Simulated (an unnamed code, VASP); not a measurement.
**TeMoS in two plane-wave programs**

Aim: how closely do two programs agree when they are given the same cell, functional and k mesh? The cell is taken from a series of runs on this material, whose earlier steps may have relaxed, scaled, displaced or heated it; both programs get it as it stands.

Method: plane waves, with VASP 6.6.1 beside it; PBEsol, in the unnamed code.

## (1) The structure

The cell holds 3 atoms: 1 Mo, 1 S and 1 Te. Its edges and angles: a = 3.447 Å, b = 3.348 Å, c = 30.400 Å, α = 90.0°, β = 90.0°, γ = 121.0°. Vacuum lies along c.

Coordinates:

```xyz
3
Lattice="3.4469 0.0000 0.0000 -1.7234 2.8703 0.0000 0.0000 0.0000 30.4000" Properties=species:S:1:pos:R:3
Mo    0.0000    1.9023   10.1081
S     1.7234    0.9628   11.5536
Te    1.7234    0.9619    8.2383
```

## (2) VASP: zone-centre phonons, PBEsol, pair 1

Second derivatives magnify differences that forces hide, and they need a tight electronic threshold.

Lines of VASP's logs that name or quote its potential files are left out.

INCAR

```
SYSTEM = TeMoS
PREC = Accurate
ENCUT = 500
EDIFF = 1E-08
NELM = 120
ISMEAR = 0
SIGMA = 0.01
LREAL = .FALSE.
ALGO = Normal
GGA = PS
NBANDS = 19
LASPH = .TRUE.
LORBIT = 11
LWAVE = .FALSE.
LCHARG = .FALSE.
ISIF = 2
IBRION = 8
GGA_COMPAT = .FALSE.
EFERMI = MIDGAP
NELMDL = -8
KPAR = 2
```

POSCAR

```
TeMoS
1.0
    3.4468959973      0.0000000000      0.0000000000
   -1.7234479987      2.8702879788      0.0000000000
    0.0000000000      0.0000000000     30.4000000000
Mo S Te
1 1 1
Direct
    0.3313838668      0.6627677336      0.3325044318
    0.6677174218      0.3354348435      0.3800512917
    0.6675653781      0.3351307562      0.2709969081
```

KPOINTS

```
Automatic mesh
0
Gamma
9 9 1
0 0 0
```

The projector-augmented-wave data sets are Mo_sv, S and Te (PBE family, release 64).

Run with:

```
> mpirun -np 2 vasp_std
```

Numbers of over 12 decimals in the logs are rounded to 6 here.

Log:

```text
[banner, memory and clock lines left out]
running    2 mpi-ranks, on    1 nodes
 distrk:  each k-point on    1 cores,    2 groups
 distr:  one band on    1 cores,    1 groups

 POSCAR found type information on POSCAR MoS Te
 POSCAR found :  3 types and       3 ions
|                                                                             |
|               ----> ADVICE to this user running VASP <----                  |
|                                                                             |
|     You enforced a specific xc type in the INCAR file but a different       |
|     [... a line on the potential file left out ...]
|     I HOPE YOU KNOW WHAT YOU ARE DOING!                                     |
|                                                                             |

 LDA part: xc-table for (Slater+PW92), standard interpolation
 POSCAR, INCAR and KPOINTS ok, starting setup
 FFT: planning ... GRIDC
 FFT: planning ... GRID_SOFT
 FFT: planning ... GRID
 WAVECAR not read
 entering main loop
       N       E                     dE             d eps       ncg     rms          rms(c)
DAV:   1     0.138111578081E+03    0.13811E+03   -0.12289E+04  1342   0.980E+02
DAV:   2    -0.102323829378E+02   -0.14834E+03   -0.14545E+03  1367   0.199E+02
DAV:   3    -0.223054085481E+02   -0.12073E+02   -0.12000E+02  1323   0.525E+01
DAV:   4    -0.225011676310E+02   -0.19576E+00   -0.19517E+00  1463   0.707E+00
DAV:   5    -0.225023939629E+02   -0.12263E-02   -0.12259E-02  1254   0.592E-01
DAV:   6    -0.225024374454E+02   -0.43482E-04   -0.43482E-04  1463   0.882E-02
DAV:   7    -0.225024377910E+02   -0.34555E-06   -0.34546E-06  1275   0.793E-03
DAV:   8    -0.225024378045E+02   -0.13564E-07   -0.13422E-07  1464   0.105E-03    0.196E+01
DAV:   9    -0.215842904457E+02    0.91815E+00   -0.80497E+00  1057   0.174E+01    0.760E+00
DAV:  10    -0.215034346624E+02    0.80856E-01   -0.48643E+00  1049   0.117E+01    0.501E+00
DAV:  11    -0.212831148067E+02    0.22032E+00   -0.14161E+00  1007   0.656E+00    0.165E+00
DAV:  12    -0.212793519166E+02    0.37629E-02   -0.44589E-02  1117   0.128E+00    0.846E-01
DAV:  13    -0.212765663538E+02    0.27856E-02   -0.11965E-02  1095   0.736E-01    0.460E-01
DAV:  14    -0.212760069390E+02    0.55941E-03   -0.13104E-03  1178   0.224E-01    0.126E-01
[...]
DAV:  25    -0.212765811914E+02   -0.58143E-05   -0.15319E-07  1001   0.918E-04    0.723E-04
DAV:  26    -0.212765824619E+02   -0.12705E-05   -0.12583E-08  1000   0.357E-04    0.617E-04
DAV:  27    -0.212765840693E+02   -0.16073E-05   -0.25048E-08   820   0.468E-04    0.139E-04
DAV:  28    -0.212765847568E+02   -0.68751E-06   -0.67452E-09   943   0.227E-04    0.286E-04
DAV:  29    -0.212765850662E+02   -0.30939E-06   -0.12178E-09   902   0.111E-04    0.121E-04
DAV:  30    -0.212765851917E+02   -0.12548E-06   -0.63646E-11   822   0.800E-05    0.696E-05
DAV:  31    -0.212765852213E+02   -0.29603E-07    0.70791E-10   711   0.530E-05    0.330E-05
DAV:  32    -0.212765852292E+02   -0.79244E-08    0.83117E-10   609   0.250E-05
   1 F= -.21276585E+02 E0= -.21276585E+02  d E =0.000000E+00
 Linear response reoptimize wavefunctions to high precision
DAV:   1    -0.212765852321E+02   -0.29063E-08    0.86330E-10   733   0.145E-05
DAV:   2    -0.212765852321E+02    0.38199E-10    0.87146E-10   652   0.493E-06
 Linear response DOF=           9
 Linear response progress:
  Degree of freedom:   1/  9
       N       E                     dE             d eps       ncg     rms          rms(c)
RMM:   1    -0.782427731742E+00   -0.78243E+00    0.38956E+00  1670   0.209E+01
RMM:   2    -0.577441396909E+00    0.20499E+00   -0.30573E-01  2333   0.378E+00    0.163E-01
RMM:   3    -0.577344885133E+00    0.96512E-04   -0.74786E-03  3132   0.563E-01    0.886E-02
RMM:   4    -0.576519598690E+00    0.82529E-03   -0.59628E-04  3619   0.162E-01    0.315E-02
RMM:   5    -0.576376941224E+00    0.14266E-03   -0.90463E-05  3743   0.505E-02    0.637E-03
[...]
RMM:  14    -0.734315473340E+00    0.10181E-06    0.72325E-08  1983   0.846E-05    0.128E-05
RMM:  15    -0.734315431313E+00    0.42027E-07    0.24838E-08  1826   0.834E-05    0.722E-06
RMM:  16    -0.734315428643E+00    0.26704E-08    0.33039E-08  1872   0.402E-05    0.372E-06
 first order change of Fermi-energy   0.19009E+01
 force on displaced ion       1 direction 3 :   0.000  -0.242 -23.820
 Linear response progress:
  Degree of freedom:   4/  9
       N       E                     dE             d eps       ncg     rms          rms(c)
RMM:   1    -0.112289422829E+00   -0.11229E+00   -0.12735E-01  3897   0.176E+00
RMM:   2    -0.956976494363E-01    0.16592E-01   -0.14524E-02  2582   0.580E-01    0.131E-01
RMM:   3    -0.960853095957E-01   -0.38766E-03   -0.59151E-04  2646   0.136E-01    0.734E-02
RMM:   4    -0.963148392092E-01   -0.22953E-03   -0.74284E-05  2688   0.500E-02    0.156E-02
RMM:   5    -0.963105005948E-01    0.43386E-05   -0.45336E-06  2874   0.113E-02    0.642E-03
RMM:   6    -0.962914218491E-01    0.19079E-04   -0.11526E-06  2755   0.411E-03    0.215E-03
RMM:   7    -0.963006045991E-01   -0.91828E-05   -0.42984E-09  2602   0.157E-03    0.626E-04
RMM:   8    -0.963003094999E-01    0.29510E-06    0.32248E-08  2795   0.472E-04    0.266E-04
[...]
Linear response progress:
  Degree of freedom:   6/  9
       N       E                     dE             d eps       ncg     rms          rms(c)
RMM:   1    -0.162039859518E+00   -0.16204E+00   -0.83962E-02  2374   0.178E+00
RMM:   2    -0.147928935309E+00    0.14111E-01   -0.15346E-02  1577   0.594E-01    0.300E-01
RMM:   3    -0.148085392887E+00   -0.15646E-03   -0.12290E-03  1508   0.186E-01    0.224E-01
RMM:   4    -0.148265720069E+00   -0.18033E-03   -0.49582E-04  1437   0.127E-01    0.727E-02
RMM:   5    -0.148171990990E+00    0.93729E-04   -0.22195E-04  1432   0.899E-02    0.236E-02
RMM:   6    -0.148188221239E+00   -0.16230E-04   -0.11474E-05  1561   0.203E-02    0.709E-03
RMM:   7    -0.148191775595E+00   -0.35544E-05   -0.11897E-06  1699   0.586E-03    0.282E-03
RMM:   8    -0.148194253917E+00   -0.24783E-05   -0.14774E-07  1669   0.150E-03    0.848E-04
RMM:   9    -0.148195520647E+00   -0.12667E-05   -0.41243E-09  1575   0.976E-04    0.466E-04
RMM:  10    -0.148196770869E+00   -0.12502E-05   -0.63973E-09  1685   0.336E-04    0.124E-04
RMM:  11    -0.148197854597E+00   -0.10837E-05   -0.15598E-08  1614   0.269E-04    0.938E-05
RMM:  12    -0.148199073739E+00   -0.12191E-05   -0.27116E-09  1698   0.211E-04    0.716E-05
RMM:  13    -0.148199876947E+00   -0.80321E-06    0.51229E-08  1679   0.165E-04    0.185E-05
RMM:  14    -0.148200037674E+00   -0.16073E-06    0.59155E-08  1774   0.572E-05    0.113E-05
RMM:  15    -0.148200072881E+00   -0.35207E-07    0.51248E-08  1820   0.610E-05    0.657E-06
RMM:  16    -0.148200063593E+00    0.92882E-08    0.25653E-08  1696   0.250E-05    0.708E-06
 first order change of Fermi-energy  -0.79068E+00
 force on displaced ion       2 direction 3 :   0.000  -0.604 -14.652
 Linear response progress:
  Degree of freedom:   7/  9
       N       E                     dE             d eps       ncg     rms          rms(c)
RMM:   1    -0.388154905671E-01   -0.38815E-01   -0.17348E-02  3775   0.883E-01
RMM:   2    -0.355463710072E-01    0.32691E-02   -0.33713E-03  2660   0.270E-01    0.712E-02
RMM:   3    -0.355899164243E-01   -0.43545E-04   -0.20580E-04  2694   0.666E-02    0.407E-02
RMM:   4    -0.355930243254E-01   -0.31079E-05   -0.14563E-05  2746   0.207E-02    0.239E-02
RMM:   5    -0.356015567978E-01   -0.85325E-05   -0.66210E-06  2615   0.147E-02    0.282E-03
RMM:   6    -0.355945801933E-01    0.69766E-05   -0.50420E-07  2850   0.382E-03    0.682E-04
RMM:   7    -0.355931316445E-01    0.14485E-05   -0.11140E-07  2933   0.961E-04    0.600E-04
RMM:   8    -0.355926126833E-01    0.51896E-06   -0.63646E-08  2720   0.269E-04    0.168E-04
RMM:   9    -0.355925568986E-01    0.55785E-07   -0.23232E-08  2637   0.140E-04    0.295E-05
RMM:  10    -0.355926009228E-01   -0.44024E-07   -0.93343E-09  2971   0.476E-05    0.188E-05
RMM:  11    -0.355925928268E-01    0.80960E-08    0.72157E-10  2917   0.168E-05    0.534E-06
 first order change of Fermi-energy  -0.40589E-03
 force on displaced ion       3 direction 1 :  -6.619  -0.002   0.000
 Linear response progress:
  Degree of freedom:   8/  9
       N       E                     dE             d eps       ncg     rms          rms(c)
RMM:   1    -0.375530182525E-01   -0.37553E-01   -0.19041E-02  2284   0.873E-01
RMM:   2    -0.344282365452E-01    0.31248E-02   -0.34559E-03  1604   0.268E-01    0.705E-02
RMM:   3    -0.344667930313E-01   -0.38556E-04   -0.20812E-04  1627   0.650E-02    0.402E-02
RMM:   4    -0.344680500362E-01   -0.12570E-05   -0.11644E-05  1668   0.205E-02    0.232E-02
RMM:   5    -0.344739205073E-01   -0.58705E-05   -0.53408E-06  1575   0.153E-02    0.613E-03
RMM:   6    -0.344715563305E-01    0.23642E-05   -0.10529E-06  1525   0.647E-03    0.201E-03
RMM:   7    -0.344660242162E-01    0.55321E-05   -0.12295E-07  1712   0.238E-03    0.539E-04
RMM:   8    -0.344655428578E-01    0.48136E-06   -0.33871E-09  1773   0.472E-04    0.475E-04
RMM:   9    -0.344652262289E-01    0.31663E-06   -0.14270E-10  1656   0.170E-04    0.561E-05
RMM:  10    -0.344651984805E-01    0.27748E-07   -0.89227E-09  1793   0.608E-05    0.150E-05
RMM:  11    -0.344651916070E-01    0.68735E-08    0.78381E-10  1726   0.171E-05    0.705E-06
 first order change of Fermi-energy   0.46326E-01
 force on displaced ion       3 direction 2 :   0.000  -6.790   0.384
 Linear response progress:
  Degree of freedom:   9/  9
       N       E                     dE             d eps       ncg     rms          rms(c)
RMM:   1    -0.955085356277E-01   -0.95509E-01    0.44435E-03  2371   0.105E+00
RMM:   2    -0.904035522363E-01    0.51050E-02   -0.55833E-03  1640   0.330E-01    0.193E-01
RMM:   3    -0.903042967810E-01    0.99255E-04   -0.81531E-04  1488   0.154E-01    0.178E-01
RMM:   4    -0.902709496154E-01    0.33347E-04   -0.11317E-04  1510   0.627E-02    0.122E-01
RMM:   5    -0.903165905712E-01   -0.45641E-04   -0.91187E-05  1453   0.552E-02    0.100E-01
RMM:   6    -0.903034638108E-01    0.13127E-04   -0.84799E-05  1496   0.583E-02    0.118E-02
RMM:   7    -0.903065706141E-01   -0.31068E-05   -0.65068E-06  1700   0.148E-02    0.100E-02
RMM:   8    -0.903070521146E-01   -0.48150E-06   -0.25299E-07  1648   0.302E-03    0.680E-03
RMM:   9    -0.903089661167E-01   -0.19140E-05   -0.40974E-07  1549   0.322E-03    0.211E-03
RMM:  10    -0.903101734636E-01   -0.12073E-05   -0.29600E-08  1718   0.834E-04    0.135E-03
RMM:  11    -0.903137063724E-01   -0.35329E-05   -0.41563E-08  1612   0.647E-04    0.264E-04
RMM:  12    -0.903148499660E-01   -0.11436E-05   -0.89911E-09  1657   0.291E-04    0.322E-04
RMM:  13    -0.903178462354E-01   -0.29963E-05   -0.77281E-08  1792   0.586E-04    0.206E-04
RMM:  14    -0.903180178466E-01   -0.17161E-06    0.18473E-08  1694   0.142E-04    0.112E-04
RMM:  15    -0.903182648952E-01   -0.24705E-06   -0.16970E-08  1759   0.176E-04    0.102E-04
RMM:  16    -0.903182879428E-01   -0.23048E-07    0.35993E-08  1734   0.612E-05    0.418E-05
RMM:  17    -0.903183540628E-01   -0.66120E-07   -0.16415E-08  1813   0.115E-04    0.491E-05
RMM:  18    -0.903183235623E-01    0.30501E-07    0.11016E-08  1725   0.384E-05    0.150E-05
RMM:  19    -0.903183416049E-01   -0.18043E-07   -0.39398E-08  1807   0.344E-05    0.197E-05
RMM:  20    -0.903183610830E-01   -0.19478E-07   -0.13309E-08  1715   0.179E-05    0.385E-06
RMM:  21    -0.903183673620E-01   -0.62790E-08    0.14893E-08  1696   0.133E-05    0.213E-06
 first order change of Fermi-energy  -0.11107E+01
 force on displaced ion       3 direction 3 :  -0.000   0.383 -12.916
 Linear response finished
```

Parts of OUTCAR (step 2):

```text
ion  position               nearest neighbor table
   1  0.331  0.663  0.333-   2 2.41   2 2.44   2 2.44   3 2.69   3 2.71   3 2.71
   2  0.668  0.335  0.380-   1 2.41   1 2.44   1 2.44
   3  0.668  0.335  0.271-   1 2.69   1 2.71   1 2.71

  LATTYP: Found a base centered orthorhombic cell.
 ALAT       =     3.4468959973
 B/A-ratio  =     1.6654334689
 C/A-ratio  =     8.8195292297

 Subroutine GETGRP returns: Found  2 space group operations
 (whereof  2 operations were pure point group operations)

The static configuration has the point symmetry C_1h.

 Found     25 irreducible k-points:

   k-points           NKPTS =     25   k-points in BZ     NKDIM =     25   number of bands    NBANDS=     19

   dimension x,y,z NGX =    28 NGY =   24 NGZ =  224
   dimension x,y,z NGXF=    56 NGYF=   48 NGZF=  448

   ENCUT  =  500.0 eV  36.75 Ry    6.06 a.u.   6.28  6.10 55.43*2*pi/ulx,y,z

   NELECT =      26.0000    total number of electrons

 k-points in reciprocal lattice and weights: Automatic mesh
   0.00000000  0.00000000  0.00000000       0.012
   0.11111111  0.00000000  0.00000000       0.049
   0.22222222  0.00000000  0.00000000       0.049
   0.33333333  0.00000000  0.00000000       0.049
   0.44444444  0.00000000  0.00000000       0.049
   0.00000000  0.11111111  0.00000000       0.025
   0.11111111  0.11111111  0.00000000       0.049
   0.22222222  0.11111111  0.00000000       0.049
   0.33333333  0.11111111  0.00000000       0.049
[...]
0.00000000  0.44444444  0.00000000       0.025
   0.11111111  0.44444444  0.00000000       0.025

 average (electrostatic) potential at core
       1 -83.9579       2 -93.8729       3 -96.6697

  Total       -2.3604837     -0.5977507      0.0447550      0.0000000     -0.0023512      0.0000000
  in kB      -12.5743157     -3.1842227      0.2384101      0.0000000     -0.0125249      0.0000000
  external PRESSURE =      -5.1733761 kB  Pullay stress =       0.0000000 kB

  energy-cutoff  :      500.00
  volume of cell :      300.76
      direct lattice vectors                 reciprocal lattice vectors
     3.446895997  0.000000000  0.000000000     0.290116093  0.174198549  0.000000000
    -1.723447999  2.870287979  0.000000000     0.000000000  0.348397097  0.000000000
     0.000000000  0.000000000 30.400000000     0.000000000  0.000000000  0.032894737

 POSITION                                       TOTAL-FORCE (eV/Angst)
 -----------------------------------------------------------------------------------
     -0.00000      1.90233     10.10813         0.000000     -0.000077      0.027012
      1.72345      0.96279     11.55356         0.000000     -0.000660      0.004101
      1.72345      0.96192      8.23831        -0.000000      0.000738     -0.031113
 -----------------------------------------------------------------------------------
    total drift:                               -0.000013      0.000203     -0.000159

 Eigenvectors and eigenvalues of the dynamical matrix
 ----------------------------------------------------

   1 f  =   12.210584 THz    76.721362 2PiTHz  407.301240 cm-1    50.498895 meV
             X         Y         Z           dx          dy          dz
     -0.000000  1.902334 10.108135    -0.000000    0.058974    0.546971
      1.723448  0.962795 11.553559     0.000000   -0.095966   -0.827387
      1.723448  0.961922  8.238306     0.000000   -0.003073   -0.059646

   2 f  =    9.912106 THz    62.279599 2PiTHz  330.632267 cm-1    40.993158 meV
             X         Y         Z           dx          dy          dz
     -0.000000  1.902334 10.108135    -0.000000    0.597046   -0.072874
      1.723448  0.962795 11.553559     0.000000   -0.784354    0.084303
      1.723448  0.961922  8.238306     0.000000   -0.124363    0.020999

   3 f  =    9.685062 THz    60.853037 2PiTHz  323.058882 cm-1    40.054178 meV
             X         Y         Z           dx          dy          dz
     -0.000000  1.902334 10.108135    -0.598890   -0.000000    0.000000
      1.723448  0.962795 11.553559     0.791369    0.000000   -0.000000
      1.723448  0.961922  8.238306     0.122744    0.000000   -0.000000

   4 f  =    6.978270 THz    43.845763 2PiTHz  232.770031 cm-1    28.859793 meV
             X         Y         Z           dx          dy          dz
     -0.000000  1.902334 10.108135     0.000000   -0.013094    0.564547
      1.723448  0.962795 11.553559     0.000000   -0.040354    0.427593
      1.723448  0.961922  8.238306    -0.000000    0.031826   -0.704015

   5 f  =    4.858120 THz    30.524468 2PiTHz  162.049438 cm-1    20.091561 meV
             X         Y         Z           dx          dy          dz
     -0.000000  1.902334 10.108135    -0.000000    0.514279    0.036298
      1.723448  0.962795 11.553559    -0.000000    0.498364    0.008003
      1.723448  0.961922  8.238306     0.000000   -0.696060   -0.035631

   6 f  =    4.816086 THz    30.260360 2PiTHz  160.647332 cm-1    19.917722 meV
             X         Y         Z           dx          dy          dz
     -0.000000  1.902334 10.108135     0.515740    0.000000    0.000000
      1.723448  0.962795 11.553559     0.498387    0.000000    0.000000
      1.723448  0.961922  8.238306    -0.696866   -0.000000   -0.000000

   7 f/i=    0.001206 THz     0.007580 2PiTHz    0.040241 cm-1     0.004989 meV
             X         Y         Z           dx          dy          dz
     -0.000000  1.902334 10.108135     0.612652    0.000000    0.000000
      1.723448  0.962795 11.553559     0.354042    0.000000    0.000000
      1.723448  0.961922  8.238306     0.706620    0.000000    0.000000

   8 f/i=    0.001413 THz     0.008878 2PiTHz    0.047133 cm-1     0.005844 meV
             X         Y         Z           dx          dy          dz
     -0.000000  1.902334 10.108135    -0.000000    0.212569   -0.574719
      1.723448  0.962795 11.553559    -0.000000    0.122890   -0.332187
      1.723448  0.961922  8.238306    -0.000000    0.245167   -0.662537

   9 f/i=    0.001962 THz     0.012328 2PiTHz    0.065449 cm-1     0.008115 meV
             X         Y         Z           dx          dy          dz
     -0.000000  1.902334 10.108135    -0.000000    0.574646    0.212556
      1.723448  0.962795 11.553559    -0.000000    0.332389    0.122785
      1.723448  0.961922  8.238306    -0.000000    0.662499    0.245231

 ELASTIC MODULI CONTR FROM IONIC RELAXATION (kBar)
 Direction    XX          YY          ZZ          XY          YZ          ZX
 --------------------------------------------------------------------------------
 XX         -83.3252    -46.9956   -176.8750      0.0000      1.9432     -0.0000
 YY         -46.9956    -75.8856   -163.1066      0.0000     -4.0571      0.0000
 ZZ        -176.8750   -163.1066   -457.0800      0.0000      0.6136     -0.0000
 XY           0.0000      0.0000      0.0000     -8.3823      0.0000      4.0181
 YZ           1.9432     -4.0571      0.6136      0.0000   -228.4533      0.0000
 ZX          -0.0000      0.0000     -0.0000      4.0181      0.0000   -179.8408
 --------------------------------------------------------------------------------
```

This run has no spin polarisation, so a moment on Mo, if there is one, isn't seen.

(Continued in part 2 of 3.)

[Lines on the potential files, build, host, timing and source positions are cut from VASP's logs without a mark.]

[Logs are printed without paths, hosts, clocks, repeated set-up lines and the standing remarks that a program may print on its own settings, such as how far it seeks lower states.]

[Hosts, paths, dates, database ids (printed as entryN), source tags and the programs' standing remarks are cut or masked in the printed files.]

[VASP runs that did not converge can be left out without a line of their own.]
